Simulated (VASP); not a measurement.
# CH₂IF: convergence, constrained molecular dynamics

CH₂IF, molecule in box, 5 atoms in the cell. PBE, constrained or biased molecular dynamics; PAW potentials F, C, I, H (PBE set). VASP 6.6.1.

Wanted: energy drift within 1 meV/atom/ps; spread of the total energy within 1 meV/atom.

Temperature (K): 300; Held coordinates: all bonds to hydrogen; Forces: trained on the fly.

POSCAR:
```
H2CIF
   1.00000000000000
     9.0000000000000000    0.0000000000000000    0.0000000000000000
     0.0000000000000000    8.0000000000000000    0.0000000000000000
     0.0000000000000000    0.0000000000000000    8.5000000000000000
  F               C               I               H
     1     1     1     2
Direct
     0.6459365658432785    0.4666173530949946    0.4051173550691400
     0.5513481765620085    0.5519431814460177    0.3047552648089448
     0.3227591416534826    0.4729795183579218    0.3297369122525392
     0.5550080339483041    0.6854286170001586    0.3331954074559986
     0.5838363059575865    0.5238072712042511    0.1835809394676949
```

The series start from Time step (fs): 1; SHAKETOL: 1e-6. Each series keeps the choices made before it, and each single choice may use up half of a tolerance.

## Time step (fs)

| Time step (fs) | Energy drift (meV/atom/ps) | Spread of the total energy (meV/atom) | Time (s) |
|---|---|---|---|
| 4 | 0.0 | 0.7 | 2.2 |
| 3 | 0.0 | 0.3 | 2.7 |
| 2 | 0.0 | 0.2 | 3.9 |
| 1.5 | 0.0 | 0.1 | 5.1 |
| 1 | 0.0 | 0.0 | 6.5 |
| 0.5 (reference) | 0.0 | 0.0 | 13 |

## SHAKETOL

| SHAKETOL | Energy drift (meV/atom/ps) | Spread of the total energy (meV/atom) | Time (s) |
|---|---|---|---|
| 0.01 | -1.1 | 3.3 | 2.7 |
| 0.001 | -0.3 | 0.9 | 2.8 |
| 0.0001 | 0.0 | 0.4 | 3.0 |
| 1e-5 | 0.0 | 0.3 | 2.8 |
| 1e-6 | 0.0 | 0.3 | 2.7 |
| 1e-8 (reference) | 0.0 | 0.3 | 3.4 |

## Question

The rows run from the loosest to the tightest. For each series: choose the loosest value from which every tighter one stays within half of the tolerance.

## Answer

- Time step (fs): 3
- SHAKETOL: 0.0001

## All choices together

| Input | Energy drift (meV/atom/ps) | Spread of the total energy (meV/atom) | Time (s) |
|---|---|---|---|
| no constraints at a long step (naive) | no result | no result | 0.8 |
| chosen settings | 0.0 | 0.4 | 3.0 |
| reference settings throughout | 0.0 | 0.0 | 12 |

The tolerance is met.

## The input

INCAR:
```
SYSTEM = H2CIF
PREC = Normal ; ENCUT = 400
ISYM = 0 ; ISMEAR = 0
SIGMA = 0.05 ; LWAVE = .FALSE.
LCHARG = .FALSE. ; ML_LMLFF = .TRUE.
ML_MODE = run ; NWRITE = 0
IBRION = 0 ; ISIF = 2
TEBEG = 300 ; POTIM = 3.0
RANDOM_SEED = 681207 0 0 ; MDALGO = 1
ANDERSEN_PROB = 0.0 ; SHAKETOL = 1E-4
NSW = 3330 ; ML_OUTBLOCK = 10
```

KPOINTS:
```
k-points
0
Gamma
  1 1 1
```

ICONST:
```
R 2 4 0
R 2 5 0
```

Commands:
```
cat potpaw_PBE.64/F/POTCAR potpaw_PBE.64/C/POTCAR potpaw_PBE.64/I/POTCAR potpaw_PBE.64/H/POTCAR > POTCAR
cp ../ML_FF ML_FF
cp ../POSCAR.min POSCAR
mpirun -np 4 vasp_gam > vasp.out
```

Limits: ML_FF is the force field of an earlier training run on this subject; POSCAR.min is its relaxed minimum; forces come from a force field fitted to DFT on this subject alone.

The chosen input took VASP 6.6.1 3.0 s on 4 cores (Intel Xeon 6975P-C (Granite Rapids)), a shared host.
